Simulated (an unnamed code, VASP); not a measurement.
## Hf2CO2 in VASP and in the unnamed code

```xyz
5
Lattice="3.1252 0.0000 0.0000 -1.5626 2.7065 0.0000 0.0000 0.0000 25.9000" Properties=species:S:1:pos:R:3 pbc="T T T"
O     0.0000    1.8043   13.6030
O     1.5626    0.9022   18.3402
Hf    1.5626    0.9022   14.5862
Hf    0.0000    1.8043   17.3513
C     0.0000    0.0000   15.9687
```

Alike in both runs: task single point; functional PBEsol; dispersion D4; k mesh 12 × 12 × 1; occupations gaussian, width 0.04 eV; no spin polarisation.

|  | VASP | unnamed code |
| --- | --- | --- |
| version | VASP 6.6.1 | unnamed code |
| potentials or method | VASP PAW PBE potentials, release 64 (O, Hf_pv, C) | scalar-relativistic, plane waves, PAW |
| plane-wave cutoff (eV) | 520 | 420 |
| valence electrons in the cell | 36 | 68 |

```csv
,VASP,unnamed code,unnamed code less VASP
gap on the k mesh at the Fermi level (eV),0.61,0.56,-0.049
least direct gap on the mesh (eV),1.64,1.62,-0.020
rms of the force components (eV/Å),0.069,0.031,-0.0379
```

The two sets of potentials don't hold the same shells in valence. The unnamed code warned: «pseudo_functional_mismatch».

Caveats: the PAW data sets were made with another functional, which shifts forces and pressure a little (VASP); spin-orbit coupling is left out, which moves the levels of the heavy elements. PBEsol gaps usually lie below the measured ones, often by a third to a half.

Cost of the runs:

|  | VASP | unnamed code |
| --- | --- | --- |
| wall time | not given | 15 s |
| run on | 1 core | 2 threads |
| processor | Intel Xeon Platinum 8259CL (Skylake/Cascade Lake) | Intel Xeon Platinum 8259CL (Skylake/Cascade Lake) |
| launch command | `mpirun -np 1 vasp_std > vasp.out` | `dft run input.yaml --threads 2 --pin off --max-ram 5120MiB --backend cpu --events-out ev --progress --plain --runs-dir out` |

Each time is that of a single run on a shared host, so it is rough. A time includes anything else that the run computed. The unnamed code was a development build. These times show the scale of the cost.
